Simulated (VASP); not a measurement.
VASP runs on TiSb share one base input (PBE GGA, plane waves, VASP's PBE PAW potentials (set 64)) and change the settings named in each case.

### INCAR
```
! general
SYSTEM =TiSb
PREC   =Accurate
ENCUT  =300
LREAL  =.False.
LASPH  =.True.

! electronic loop
EDIFF  =1E-6
NELM   =100
ALGO   =Normal
LMAXMIX=4

! smearing
ISMEAR =-1
SIGMA  =0.136

! functional
GGA    =PE

! ions
ISIF   =2

! output
LWAVE  =.False.
LCHARG =.False.
```

**KPOINTS**
```
Automatic mesh
0
Gamma
3 3 1
0 0 0
```

File POSCAR:
```
TiSb
1
    4.6707090000     0.0000000000     0.0000000000
    0.0000000000     4.6707090000     0.0000000000
    0.0000000000     0.0000000000    16.7873680000
Ti Sb
2 2
Direct
  0.5000000000   0.0000000000   0.5830200000
  0.0000000000   0.5000000000   0.4169800000
  0.0000000000   0.0000000000   0.5000000000
  0.5000000000   0.5000000000   0.5000000000
```

POTCAR, in this order: Ti_sv Sb (PBE.64 set). Program: vasp_std.

| change | E(σ→0) (eV/atom) | largest force (eV/Å) | −TS (eV) |
|---|---|---|---|
| base run | -4.9734 | 0.824 | -0.6161 |
| GGA removed, POTCAR Ti_sv Sb (LDA.64 set) | -5.5728 | ? | ? |
| GGA_COMPAT = .FALSE., LNONCOLLINEAR = .TRUE., LSORBIT = .TRUE., MAGMOM = 0.0 0.0 0.0 0.0 0.0 0.0 0.0 0.0 0.0 0.0 0.0 0.0, program vasp_ncl (not converged) | -5.0076 | 0.814 | -0.6168 |
| KPOINTS 2×2×1 Γ-centred mesh | -4.9513 | ? | ? |

Task: Fill in the missing entries.

Result: 
- KPOINTS 2×2×1 Γ-centred mesh, largest force (eV/Å): 0.143
- KPOINTS 2×2×1 Γ-centred mesh, −TS (eV): -0.6697
- GGA removed, POTCAR Ti_sv Sb (LDA.64 set), largest force (eV/Å): 0.223
- GGA removed, POTCAR Ti_sv Sb (LDA.64 set), −TS (eV): -0.6373

Energies of different potentials or functionals have different zeros.  The cell holds a wide vacuum, so values per volume refer to the whole cell. Unless said otherwise, spin-orbit coupling is left out, though it shifts the bands of the heavy elements here.

Left out are runs that ran out of time, are held back, or changed the cell or the kind of run, fixed moments of cells without a moment, rows past the twelfth, gaps on odd meshes, pressures of charged cells and columns that move by less than the noise.

The cell is a sheet or thin cut with vacuum, built from a generated structure. VASP warned that the highest band is occupied, so more bands are needed. Both k-meshes are too coarse for this metal: the largest force changes as much between them as between PBE and LDA, so the forces are not converged and their change with the functional may not hold on a denser mesh. No run started from magnetic moments, so a magnetic state was not tested.
